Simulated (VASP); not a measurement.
Data:

```
CELL_PARAMETERS angstrom
      1.49767    -2.59403     0.00000
      1.49767     2.59403     0.00000
      0.00000     0.00000     3.27243
ATOMIC_POSITIONS crystal
  Al 0.00000 0.00000 0.00000
  B  0.33333 0.66667 0.50000
  B  0.66667 0.33333 0.50000
```

Level of theory: PBE GGA with D3 dispersion (zero damping), VASP's PBE PAW potentials (set 64) (plane waves; VASP). Numerical set-up: 520 eV cut-off, Gaussian smearing of 0.050 eV, potentials Al B.

Task: Give the energies of bands 2 to 7 at the high-symmetry points, in eV from the Fermi level.

Result: 
```csv
band,Γ,M,K,A,L,H
2,-5.34,-11.22,-10.05,-11.47,-9.69,-8.47
3,-1.66,-4.73,-9.45,-1.02,-7.03,-8.23
4,-1.66,-1.55,0.17,-1.02,-5.19,-5.32
5,-0.81,0.94,0.17,4.47,-4.05,-5.32
6,3.36,1.29,4.11,4.47,3.67,-1.68
7,3.36,3.19,4.11,6.42,4.75,8.92
```

It has no gap at this level: it comes out as a metal or semimetal.

The compound is AlB2 in the AlB2 type structure. It was relaxed first. The electron count is odd and the run is not spin-polarised, which forces a metal.
